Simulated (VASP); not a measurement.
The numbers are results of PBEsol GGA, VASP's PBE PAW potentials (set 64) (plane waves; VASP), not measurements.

Gaps are without spin-orbit coupling.

**Question.** Order these relaxed crystals by band gap, smallest first: SiO2, P3_121 (152); HfO2, Fm-3m (225); MgBr2, P-3m1 (164); CuGaSe2, I-42d (122).

**Answer.** CuGaSe2, I-42d (122) (0.15 eV), HfO2, Fm-3m (225) (3.75 eV), MgBr2, P-3m1 (164) (4.37 eV), SiO2, P3_121 (152) (5.71 eV)
